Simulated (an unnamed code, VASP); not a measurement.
# Cross-check of TeMoS between VASP and the unnamed code, part 2 of 2

Aim: how closely do two programs agree when they are given the same cell, functional and k mesh? Of the first pair: The structure shown is the start of the unnamed-code relaxation below; VASP solves that cell, so the two are compared at the walk's first step.

VASP 6.6.1 and the unnamed code.

So far. Step 4 (Comparison): The largest component of a force difference here is 29 meV/Å. Where the cell holds vacuum, a pressure given here is an average over it and none of the material. Step 6 (unnamed code: relaxation, PBEsol): This is the run of step 2 again, met here at its other cell.

### 7. VASP: single point, PBEsol, relaxed cell, pair 2

Level of this step: PBEsol, no spin polarisation; plane waves and PAW (Mo_sv, S, Te) (VASP).

The same cell, functional, mesh and smearing now go to VASP, with its own data sets.

File INCAR:

```
SYSTEM = TeMoS
PREC = Accurate
ENCUT = 400
EDIFF = 1E-06
NELM = 120
ISMEAR = 0
SIGMA = 0.02
LREAL = .FALSE.
ALGO = Normal
GGA = PS
NBANDS = 19
LASPH = .TRUE.
LORBIT = 11
LWAVE = .FALSE.
LCHARG = .FALSE.
ISIF = 2
LDIPOL = .TRUE.
IDIPOL = 3
DIPOL = 0.5 0.5 0.328
LVHAR = .TRUE.
GGA_COMPAT = .FALSE.
EFERMI = MIDGAP
NELMDL = -8
KPAR = 2
```

File POSCAR:

```
TeMoS
1.0
    3.3143230745      0.0000000000      0.0000000000
   -1.6571615372      2.8702879788      0.0000000000
    0.0000000000      0.0000000000     30.4000000000
Mo S Te
1 1 1
Direct
    0.3333333333      0.6666666667      0.3325514139
    0.6666666666      0.3333333334      0.3808633990
    0.6666666666      0.3333333334      0.2701378187
```

File KPOINTS:

```
Automatic mesh
0
Gamma
9 9 1
0 0 0
```

The projector-augmented-wave data sets are Mo_sv, S and Te (PBE family, release 64).

Run with:

```console
$ mpirun -np 2 vasp_std
```

Numbers of over 12 decimals in the logs are rounded to 6 here.

The log of the run:

```text
[banner, memory and clock lines left out]
running    2 mpi-ranks, on    1 nodes
[...]
[... a notice as in an earlier step ...]

 LDA part: xc-table for (Slater+PW92), standard interpolation
 POSCAR, INCAR and KPOINTS ok, starting setup
[...]
entering main loop
       N       E                     dE             d eps       ncg     rms          rms(c)
DAV:   1     0.123615033954E+03    0.12362E+03   -0.11504E+04   648   0.826E+02
DAV:   2    -0.115114304935E+02   -0.13513E+03   -0.13163E+03   651   0.187E+02
DAV:   3    -0.223520754478E+02   -0.10841E+02   -0.10786E+02   639   0.487E+01
DAV:   4    -0.225173173048E+02   -0.16524E+00   -0.16491E+00   681   0.652E+00
[...]
DAV:  25    -0.213212284368E+02   -0.46078E-05   -0.11930E-07   395   0.106E-03    0.775E-04
DAV:  26    -0.213212323639E+02   -0.39271E-05   -0.89413E-08   360   0.939E-04    0.126E-03
DAV:  27    -0.213212331717E+02   -0.80783E-06   -0.70777E-09   307   0.376E-04
   1 F= -.21321233E+02 E0= -.21321233E+02  d E =0.000000E+00
```

OUTCAR, selected parts (step 7):

```text
  Total       -0.0575483     -0.0575483     -0.0411420     -0.0000000      0.0000000     -0.0000000
  in kB       -0.3188224     -0.3188224     -0.2279305     -0.0000000      0.0000000     -0.0000000
  external PRESSURE =      -0.2885251 kB  Pullay stress =       0.0000000 kB

 POSITION                                       TOTAL-FORCE (eV/Angst)
 -----------------------------------------------------------------------------------
     -0.00000      1.91353     10.10956         0.000000     -0.000000      0.022219
      1.65716      0.95676     11.57825        -0.000000      0.000000      0.006620
      1.65716      0.95676      8.21219         0.000000     -0.000000     -0.028840
 -----------------------------------------------------------------------------------
    total drift:                                0.000001     -0.000000     -0.001000

  FREE ENERGIE OF THE ION-ELECTRON SYSTEM (eV)
  ---------------------------------------------------
  free  energy   TOTEN  =       -21.3212331717 eV

  energy  without entropy=      -21.3212331717  energy(sigma->0) =      -21.32123317

[... 1 part as in an earlier step ...]

[... 2 further parts left out ...]
[key lines of the parts left out:]
E-fermi :  -1.7790
```

The run ends at a pressure of -0.03 GPa, with forces up to 0.029 eV/Å.

### 8. Comparison

What differs besides the data sets and the points named for the pairs above, as far as they apply: the data sets hold 36 valence electrons in the unnamed code (on its PAW soft_1 files) and 26 in VASP. Total energies have different zeros and are not compared.

The two programs side by side:

```tsv
quantity	unnamed code	VASP	difference
gap on the k mesh (eV)	1.174	1.184	-0.010
```

The largest component of a force difference here is 29 meV/Å. A gap on the mesh is an upper bound, since the band edges may lie between its points. Where the cell holds vacuum, a pressure given here is an average over it and none of the material.

### 9. The unnamed code: relaxation, PBEsol

The two programs are compared at the cell with which this relaxation starts, whose forces are those of its first step.

The structure compared here is the start of the unnamed-code relaxation; VASP solves that cell, so the two are compared at the walk's first step.

File input.yaml:

```yaml
crystal:
  lattice:
    - [3.3, 0.0, 0.0]
    - [-1.65, 2.85788, 0.0]
    - [0.0, 0.0, 20.0]
  atoms:
    - { symbol: Mo, position: [0.333333, 0.666667, 0.5] }
    - { symbol: S, position: [0.666667, 0.333333, 0.58] }
    - { symbol: Te, position: [0.666667, 0.333333, 0.415] }
  periodic: [true, true, false]
kpoints:
  mp_grid: { grid: [9, 9, 1] }
hamiltonian:
  xc: pbesol
  pseudopotentials: { kind: paw, paw: { folder: soft_1 }, xc_functional: pbe }
scf:
  occupations: { method: gaussian, width: 0.1 }
output:
  forces: true
  stress: true
  eigenvalues: true
relax:
  adjacent_minimum: "off"
  f_tol: 0.05
  max_steps: 80
  cell: { stress_2d_tol: 0.02 }
```

Run with:

```console
$ dft run input.yaml --threads 4 --pin off --max-ram 16384MiB --backend cpu --events-out ev --progress --plain --runs-dir out
```

The log of the run:

```text
[...]
° read free of the cell's end (the report's vacuum.weakly_bound_levels)
--- Relaxed structure (5 steps of the walk, 5 accepted, 1 SCFs on fresh bases) ---
[...]
cell:  # Å, volume = 289.1226 Å³
    - [3.313896, 0, 0]
    - [-1.656948, 2.869919, 0]
    - [0, 0, 30.4]
  atoms:
    - { symbol: Mo, position: [0.333333, 0.666667, 0.332563] }
    - { symbol: S, position: [0.666667, 0.333333, 0.380895] }
    - { symbol: Te, position: [0.666667, 0.333333, 0.270095] }
[key lines of the parts left out:]
SCF converged after 8 iterations
Free energy (F): -12685.633604 eV
Fermi energy:    -4.621688 eV
P = ½ c Tr σ = -0.0161 N/m
```

Wall time 9.1 s (4 threads of Intel Xeon 6975P-C (Granite Rapids), shared host); peak memory 0.65 GiB.

### 10. VASP: single point, PBEsol, start cell, pair 3

The same cell, functional, mesh and smearing now go to VASP, with its own data sets.

Changes to INCAR since step 7:

```diff
@@ -6,3 +6,3 @@
 ISMEAR = 0
-SIGMA = 0.02
+SIGMA = 0.1
 LREAL = .FALSE.
```

File POSCAR:

```
TeMoS
1.0
    3.2999980000      0.0000000000      0.0000000000
   -1.6499990000      2.8578820000      0.0000000000
    0.0000000000      0.0000000000     30.4000000000
Mo S Te
1 1 1
Direct
    0.3333333917      0.6666667833      0.3289473684
    0.6666667250      0.3333334500      0.3815789474
    0.6666667250      0.3333334500      0.2730263158
```

KPOINTS is that of step 7.

Run with:

```console
$ mpirun -np 2 vasp_std
```

The log of the run:

```text
[... set-up lines as in an earlier step ...]
 entering main loop
       N       E                     dE             d eps       ncg     rms          rms(c)
DAV:   1     0.132124089030E+03    0.13212E+03   -0.11468E+04   640   0.822E+02
DAV:   2    -0.104623881370E+02   -0.14259E+03   -0.14014E+03   637   0.195E+02
DAV:   3    -0.217973405134E+02   -0.11335E+02   -0.11290E+02   623   0.505E+01
DAV:   4    -0.219668543168E+02   -0.16951E+00   -0.16921E+00   719   0.672E+00
[...]
DAV:  26    -0.209152148343E+02   -0.29665E-05   -0.39237E-08   347   0.680E-04    0.361E-04
DAV:  27    -0.209152165307E+02   -0.16965E-05   -0.38092E-08   336   0.634E-04    0.531E-04
DAV:  28    -0.209152171715E+02   -0.64081E-06   -0.86638E-09   309   0.415E-04
   1 F= -.20915217E+02 E0= -.20915217E+02  d E =-.129797E-26
```

Hardware: 2 MPI ranks of Intel Xeon Platinum 8559C (Emerald Rapids), shared host.

From OUTCAR (step 10):

```text
  Total        2.0295888      2.0295887      3.2105520      0.0000000      0.0000000      0.0000000
  in kB       11.3419334     11.3419326     17.9414993      0.0000000      0.0000000      0.0000000
  external PRESSURE =      13.5417884 kB  Pullay stress =       0.0000000 kB

 POSITION                                       TOTAL-FORCE (eV/Angst)
 -----------------------------------------------------------------------------------
      0.00000      1.90525     10.00000         0.000000     -0.000000      4.748281
      1.65000      0.95263     11.60000        -0.000000      0.000000     -1.440131
      1.65000      0.95263      8.30000        -0.000000      0.000000     -3.308150
 -----------------------------------------------------------------------------------
    total drift:                               -0.000000     -0.000874      0.000649

  FREE ENERGIE OF THE ION-ELECTRON SYSTEM (eV)
  ---------------------------------------------------
  free  energy   TOTEN  =       -20.9152171715 eV

  energy  without entropy=      -20.9152171715  energy(sigma->0) =      -20.91521717

[... 1 part as in an earlier step ...]

[... 2 further parts left out ...]
[key lines of the parts left out:]
E-fermi :  -1.9587
```

The run ends at a pressure of 1.35 GPa, with forces up to 4.7 eV/Å.

### 11. Differences

What differs besides the data sets and the points named for the pairs above, as far as they apply: the data sets hold 36 valence electrons in the unnamed code (on its PAW soft_1 files) and 26 in VASP; the unnamed code takes its cutoff from its data sets, VASP runs at 400 eV. Total energies have different zeros and are not compared.

Forces (eV/Å; atoms numbered as in POSCAR):

```tsv
atom	unnamed code x, y, z	VASP x, y, z
Mo1	0.000, 0.000, 4.696	0.000, 0.000, 4.748
S2	0.000, 0.000, -1.447	0.000, 0.000, -1.440
Te3	0.000, 0.000, -3.249	0.000, 0.000, -3.308
```

The forces differ by 26 meV/Å r.m.s., which is 1.3 % of the r.m.s. force of 1.988 eV/Å (both taken over all components). Where the cell holds vacuum, a pressure given here is an average over it and none of the material.

### 12. Results

- r.m.s. force difference (single point, PBEsol, start cell, pair 1): 12 meV/Å
- r.m.s. force difference (single point, PBEsol, relaxed cell, pair 2): 12 meV/Å
- r.m.s. force difference (single point, PBEsol, start cell, pair 3): 1.3 % of the r.m.s. force

The r.m.s. force difference is 12 meV/Å (single point, PBEsol, relaxed cell, pair 2), at about the 12 meV/Å picked in this series as the mark of a large difference. The data sets hold unlike numbers of valence electrons (36 in the unnamed code and 26 in VASP), so part of the differences may come from the potentials. Single point, PBEsol, start cell, pair 1, VASP with the data sets Mo, S and Te_sv_GW and a cutoff of 520 eV: r.m.s. force difference goes from 12 to 24 meV/Å. What causes the difference of the single point, PBEsol, relaxed cell, pair 2 pair stays open here. 1 further pair of this series is not shown here. How closely two codes agree says nothing of how well the functional describes the real material.

[Lines on the potential files, build, host, timing and source positions are cut from VASP's logs without a mark.]

[Logs are printed without paths, hosts, clocks, repeated set-up lines and the standing remarks that a program may print on its own settings, such as how far it seeks lower states.]

[Hosts, paths, dates, database ids (printed as entryN), source tags and the programs' standing remarks are cut or masked in the printed files.]

[VASP runs that did not converge can be left out without a line of their own.]
